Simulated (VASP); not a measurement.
# SiSO in VASP: single point with PBE+D3(BJ)

Aim: the single point of SiSO with PBE+D3(BJ).

All numbers are computed with VASP 6.6.1; they aren't measurements. Logs are shortened: lines on timing, memory, paths and dates and some standing lists are left out, and cuts for length are marked.

## (1) The cell of the first run

The cell holds a slab with vacuum, 3 atoms: a = 2.992 Å, b = 2.992 Å, c = 32.000 Å, α = 90.00°, β = 90.00°, γ = 120.00°.

The cell was built by a generator and needn't be a form met in nature.

## (2) Single point, PBE+D3(BJ), non-collinear spin, zero start, spin-orbit coupling (level: DFT PBE+D3(BJ), spin-orbit coupling, plane waves, PAW)

INCAR reads:

```
SYSTEM = SiSO
PREC = Accurate
ENCUT = 520
EDIFF = 1E-6
ISMEAR = 0
SIGMA = 0.02
LREAL = .FALSE.
LASPH = .TRUE.
NELM = 150
ALGO = Normal
ISIF = 2
LWAVE = .FALSE.
LCHARG = .TRUE.
MAGMOM = 0 0 0 0 0 0 0 0 0
LORBIT = 11
LSORBIT = .TRUE.
GGA_COMPAT = .FALSE.
LORBMOM = .TRUE.
LDIPOL = .TRUE.
IDIPOL = 3
DIPOL = 0.5 0.5 0.500
GGA = PE
IVDW = 12
LVHAR = .TRUE.
LVACPOTAV = .TRUE.
NBANDS = 29
```

KPOINTS reads:

```
Automatic mesh
0
G
  12 12 1
  0 0 0
```

POSCAR reads:

```
SiSO
1.0
    2.9922009818      0.0000000000      0.0000000000
   -1.4961004909      2.5913220635      0.0000000000
    0.0000000000      0.0000000000     32.0000000000
Si O S
1 1 1
Direct
    0.0000000000      0.0000000000      0.5052057216
    0.3333333333      0.6666666667      0.5325462081
    0.6666666667      0.3333333333      0.4622480703
```

Potentials or basis: VASP PAW PBE potentials, release 64 (Si, O, S).

Started as:

```
$ cat potpaw_PBE.64/Si/POTCAR potpaw_PBE.64/O/POTCAR potpaw_PBE.64/S/POTCAR > POTCAR
$ mpirun -np 1 vasp_ncl > vasp.out
```

OUTCAR:

```text
SYSTEM = SiSO
   PREC = Accurate
   ENCUT = 520
   EDIFF = 1E-6
   ISMEAR = 0
   LREAL = .FALSE.
   LASPH = .TRUE.
   NELM = 150
   ISIF = 2
   LORBIT = 11
   LSORBIT = .TRUE.
   GGA = PE
   IVDW = 12
 IVDW          = 12

 ion  position               nearest neighbor table
   1  0.000  0.000  0.505-   2 1.94   2 1.94   2 1.94   3 2.21   3 2.21   3 2.21
   2  0.333  0.667  0.533-   1 1.94   1 1.94   1 1.94
   3  0.667  0.333  0.462-   1 2.21   1 2.21   1 2.21

  LATTYP: Found a hexagonal cell.
 ALAT       =     2.9922009818
 C/A-ratio  =    10.6944687856

  Lattice vectors:

 A1 = (   2.9922009818,   0.0000000000,   0.0000000000)
 A2 = (  -1.4961004909,   2.5913220635,   0.0000000000)
 A3 = (   0.0000000000,   0.0000000000,  32.0000000000)

Analysis of symmetry for initial positions (statically):
=====================================================================
 Subroutine PRICEL returns:
 Original cell was already a primitive cell.

 Routine SETGRP: Setting up the symmetry group for a
 hexagonal supercell.

 Subroutine GETGRP returns: Found  6 space group operations
 (whereof  6 operations were pure point group operations)
 out of a pool of 24 trial point group operations.

The static configuration has the point symmetry C_3v.

Analysis of symmetry for dynamics (positions and initial velocities):
=====================================================================
 Subroutine PRICEL returns:
 Original cell was already a primitive cell.

 Routine SETGRP: Setting up the symmetry group for a
 hexagonal supercell.

 Subroutine GETGRP returns: Found  6 space group operations
 (whereof  6 operations were pure point group operations)
 out of a pool of 24 trial point group operations.

The dynamic configuration has the point symmetry C_3v.

Analysis of structural, dynamic, and magnetic symmetry:
=====================================================================
 Subroutine PRICEL returns:
 Original cell was already a primitive cell.

 Routine SETGRP: Setting up the symmetry group for a
 hexagonal supercell.

 Subroutine GETGRP returns: Found  6 space group operations
 (whereof  6 operations were pure point group operations)
 out of a pool of 24 trial point group operations.

The overall configuration has the point symmetry C_3v.

 Subroutine INISYM returns: Found  6 space group operations
 (whereof  6 operations are pure point group operations),
 and found     1 'primitive' translations

----------------------------------------------------------------------------------------

                                     Primitive cell

  volume of cell :     248.1202

  direct lattice vectors                    reciprocal lattice vectors
     2.992200982  0.000000000  0.000000000     0.334202150  0.192951701  0.000000000
    -1.496100491  2.591322063  0.000000000     0.000000000  0.385903402  0.000000000
     0.000000000  0.000000000 32.000000000     0.000000000  0.000000000  0.031250000

  length of vectors
     2.992200982  2.992200982 32.000000000     0.385903402  0.385903402  0.031250000

  position of ions in fractional coordinates (direct lattice)
     0.000000000  0.000000000  0.505205722
     0.333333333  0.666666667  0.532546208
     0.666666667  0.333333333  0.462248070

  ion indices of the primitive-cell ions
   primitive index   ion index
                 1           1
                 2           2
                 3           3

----------------------------------------------------------------------------------------

 KPOINTS: Automatic mesh

Automatic generation of k-mesh.
 Grid dimensions read from file:
 generate k-points for:   12   12    1

 Generating k-lattice:

  Cartesian coordinates                     Fractional coordinates (reciprocal lattice)
     0.027850179  0.016079308  0.000000000     0.083333333  0.000000000  0.000000000
     0.000000000  0.032158617  0.000000000     0.000000000  0.083333333  0.000000000
     0.000000000  0.000000000  0.031250000     0.000000000  0.000000000  1.000000000

  Length of vectors
     0.032158617  0.032158617  0.031250000

  Shift w.r.t. Gamma in fractional coordinates (k-lattice)
     0.000000000  0.000000000  0.000000000

 Subroutine IBZKPT returns following result:
 ===========================================

 Found     31 irreducible k-points:

 Following reciprocal coordinates:
            Coordinates               Weight
  0.000000  0.000000  0.000000      1.000000
  0.083333  0.000000  0.000000      3.000000
 -0.083333 -0.000000  0.000000      3.000000
  0.166667  0.000000  0.000000      3.000000
 -0.166667 -0.000000  0.000000      3.000000
  0.250000 -0.000000  0.000000      3.000000
[... 16 lines left out ...]
  0.250000  0.166667  0.000000      6.000000
 -0.250000 -0.166667  0.000000      6.000000
 [... further k-points ...]
   k-points           NKPTS =     31   k-points in BZ     NKDIM =     31   number of bands    NBANDS=     29
[... 33 lines left out ...]
   EFERMI_NEDOS =   21; number of points for ismear=-14 and -15
   IALGO  =     38    algorithm
   IMIX   =      4    mixing-type and parameters
     AMIX     =   0.40;   BMIX     =  1.00
     AMIX_MAG =   1.60;   BMIX_MAG =  1.00
  volume/ion in A,a.u.               =      82.71       558.13
  Fermi-wavevector in a.u.,A,eV,Ry     =   0.656489  1.240584  5.863809  0.430978
  Thomas-Fermi vector in A             =   1.727697
   LORBIT       =     11    0 simple, 1 ext, 2 COOP (PROOUT), +10 PAW based schemes
   GGA     = PE    functional components
   LHFCALC =     F    Hartree Fock is set to
   AEXX    =    0.0000 exact exchange contribution
   IVDW    =    12    specifies the selected vdW correction
   LEPSILON=     F    determine dielectric tensor
   LRPA    =     F    only Hartree local field effects (RPA)
 Gauss-broadening in eV      SIGMA  =   0.02
  energy-cutoff  :      520.00
  volume of cell :      248.12
 maximum number of plane-waves:     13582
 NGX is ok and might be reduce to    24
   NGX = 11   NGY = 11   NGZ =119

 dipolmoment           0.000000      0.000000     -0.000003 electrons x Angstroem

 number of electron      16.0000004 magnetization       0.0000000      0.0000000      0.0000000

 number of electron      16.0000004 magnetization       0.0000000     -0.0000000      0.0000000

 number of electron      16.0000004 magnetization       0.0000000     -0.0000000     -0.0000000

 dipolmoment           0.000000      0.000000      0.023177 electrons x Angstroem

 Free energy of the ion-electron system (eV)
  ---------------------------------------------------
  ext. energy  EPLUGINS =         0.00000000
  ---------------------------------------------------
  free energy    TOTEN  =       -17.90681461 eV

  energy without entropy =      -17.90681461  energy(sigma->0) =      -17.90681461

 E-fermi :  -3.3223     XC(G=0):  -1.9811

 val. band max:       -3.4375810153   @ k =   0.0000   0.0000   0.0000
 cond. band min:      -2.2194411198   @ k =   0.0000   0.0000   0.0000
 fundamental gap:      1.2181398955
 Fermi energy:        -3.3223187407

 k-point     1 :       0.0000    0.0000    0.0000
  band No.  band energies     occupation
      1     -24.5259      1.00000
      2     -24.5259      1.00000
      3     -19.0879      1.00000
      4     -19.0879      1.00000
      5     -10.5183      1.00000
      6     -10.5183      1.00000
[... 733 lines left out ...]
     27       4.7228      0.00000
     28       4.7257      0.00000

 [... further k-points ...]

 [bands above 28 left out]

------------------------ aborting loop because EDIFF is reached ----------------------------------------

 vacuum level on the upper side and lower side of the slab       (xc-potential included)         0.054        -0.294

 Edisp (eV)   -0.58387

 E8    (eV) :    -0.2289

  FORCE on cell =-STRESS in cart. coord.  units (eV):
  Direction    XX          YY          ZZ          XY          YZ          ZX
  --------------------------------------------------------------------------------------
  -------------------------------------------------------------------------------------
  Total      -0.00018    -0.00018    -0.07122     0.00000    -0.00000     0.00000
  in kB      -0.00113    -0.00113    -0.45989     0.00000    -0.00000     0.00000
  external pressure =       -0.15 kB  Pullay stress =        0.00 kB

 VOLUME and BASIS-vectors are now :
 -----------------------------------------------------------------------------
  energy-cutoff  :      520.00
  volume of cell :      248.12
      direct lattice vectors                 reciprocal lattice vectors
     2.992200982  0.000000000  0.000000000     0.334202150  0.192951701  0.000000000
    -1.496100491  2.591322063  0.000000000     0.000000000  0.385903402  0.000000000
     0.000000000  0.000000000 32.000000000     0.000000000  0.000000000  0.031250000

 POSITION                                       TOTAL-FORCE (eV/Angst)
 -----------------------------------------------------------------------------------
      0.00000      0.00000     16.16658        -0.000000      0.000000     -0.049324
     -0.00000      1.72755     17.04148        -0.000000      0.000000      0.013249
      1.49610      0.86377     14.79194         0.000000      0.000000      0.036075
 -----------------------------------------------------------------------------------
    total drift:                                0.000000     -0.000000     -0.000270

  FREE ENERGIE OF THE ION-ELECTRON SYSTEM (eV)
  ---------------------------------------------------
  free  energy   TOTEN  =       -18.4906843954 eV

  energy  without entropy=      -18.4906843954  energy(sigma->0) =      -18.49068440

 vacuum level on the upper side and lower side of the slab         2.241         1.701

 orbital moment (x)

 # of ion     p       tot
 --------------------------------
  1         0.000   0.000
  2        -0.000  -0.000
  3        -0.000  -0.000
 --------------------------------
            0.000   0.000

 orbital moment (y)

 # of ion     p       tot
 --------------------------------
  1        -0.000  -0.000
  2         0.000   0.000
  3         0.000   0.000
 --------------------------------
            0.000   0.000

 orbital moment (z)

 # of ion     p       tot
 --------------------------------
  1         0.000   0.000
  2         0.000   0.000
  3         0.000   0.000
 --------------------------------
            0.000   0.000

 Spin-Orbit-Coupling matrix elements

 Ion:    1  E_soc:     -0.0002549
 l=   1
     0.0000000    -0.0000432    -0.0000410
    -0.0000432     0.0000000    -0.0000432
    -0.0000410    -0.0000432     0.0000000
 l=   2
     0.0000000     0.0000000     0.0000000     0.0000000     0.0000000
     0.0000000     0.0000000     0.0000000     0.0000000     0.0000000
     0.0000000     0.0000000     0.0000000     0.0000000     0.0000000
     0.0000000     0.0000000     0.0000000     0.0000000     0.0000000
     0.0000000     0.0000000     0.0000000     0.0000000     0.0000000
 l=   3
     0.0000000     0.0000000     0.0000000     0.0000000     0.0000000     0.0000000     0.0000000
     0.0000000     0.0000000     0.0000000     0.0000000     0.0000000     0.0000000     0.0000000
     0.0000000     0.0000000     0.0000000     0.0000000     0.0000000     0.0000000     0.0000000
     0.0000000     0.0000000     0.0000000     0.0000000     0.0000000     0.0000000     0.0000000
[... 29 lines left out ...]
 l=   2
     0.0000000     0.0000000     0.0000000     0.0000000     0.0000000
     0.0000000     0.0000000     0.0000000     0.0000000     0.0000000
     0.0000000     0.0000000     0.0000000     0.0000000     0.0000000
     0.0000000     0.0000000     0.0000000     0.0000000     0.0000000
     0.0000000     0.0000000     0.0000000     0.0000000     0.0000000
 l=   3
     0.0000000     0.0000000     0.0000000     0.0000000     0.0000000     0.0000000     0.0000000
     0.0000000     0.0000000     0.0000000     0.0000000     0.0000000     0.0000000     0.0000000
     0.0000000     0.0000000     0.0000000     0.0000000     0.0000000     0.0000000     0.0000000
     0.0000000     0.0000000     0.0000000     0.0000000     0.0000000     0.0000000     0.0000000
     0.0000000     0.0000000     0.0000000     0.0000000     0.0000000     0.0000000     0.0000000
     0.0000000     0.0000000     0.0000000     0.0000000     0.0000000     0.0000000     0.0000000
     0.0000000     0.0000000     0.0000000     0.0000000     0.0000000     0.0000000     0.0000000

 total charge

# of ion       s       p       d       tot
------------------------------------------
    1        0.628   0.787   0.000   1.416
    2        1.563   3.450   0.000   5.013
    3        1.359   2.485   0.000   3.844
--------------------------------------------------
tot          3.551   6.722   0.000  10.273

 magnetization (x)

# of ion       s       p       d       tot
------------------------------------------
    1        0.000   0.000   0.000   0.000
    2        0.000   0.000   0.000   0.000
    3        0.000  -0.000   0.000  -0.000
--------------------------------------------------
tot          0.000  -0.000   0.000   0.000

 magnetization (y)

# of ion       s       p       d       tot
------------------------------------------
    1        0.000  -0.000   0.000  -0.000
    2        0.000   0.000   0.000   0.000
    3        0.000   0.000   0.000   0.000
--------------------------------------------------
tot          0.000  -0.000   0.000   0.000

 magnetization (z)

# of ion       s       p       d       tot
------------------------------------------
    1        0.000   0.000   0.000   0.000
    2        0.000   0.000   0.000   0.000
    3        0.000   0.000   0.000   0.000
--------------------------------------------------
tot          0.000   0.000   0.000   0.000
```

Wall time 13 min (1 thread of Intel Xeon 6975P-C (Granite Rapids), shared host); peak memory 1.1 GiB.

What came out:

```yaml
Free_energy: -18.4907 eV
Largest_force: 0.049 eV/Å
Net_moment: 0.00 μB per cell
Valence_electrons_inside_the_program's_atomic_spheres: Si 1.42; O 5.01; S 3.84
Dispersion_energy_per_atom: -0.195 eV
Work_function_of_the_upper_face: 5.56 eV
Work_function_of_the_lower_face: 5.02 eV
```

Forces in eV/Å, atoms in the order of the input:
```
Si   0.000  0.000 -0.049
O    0.000  0.000  0.013
S    0.000  0.000  0.036
```

Moments on the atoms (μB; x, y, z):
```
Si  0.00 0.00 0.00
O   0.00 0.00 0.00
S   0.00 0.00 0.00
```
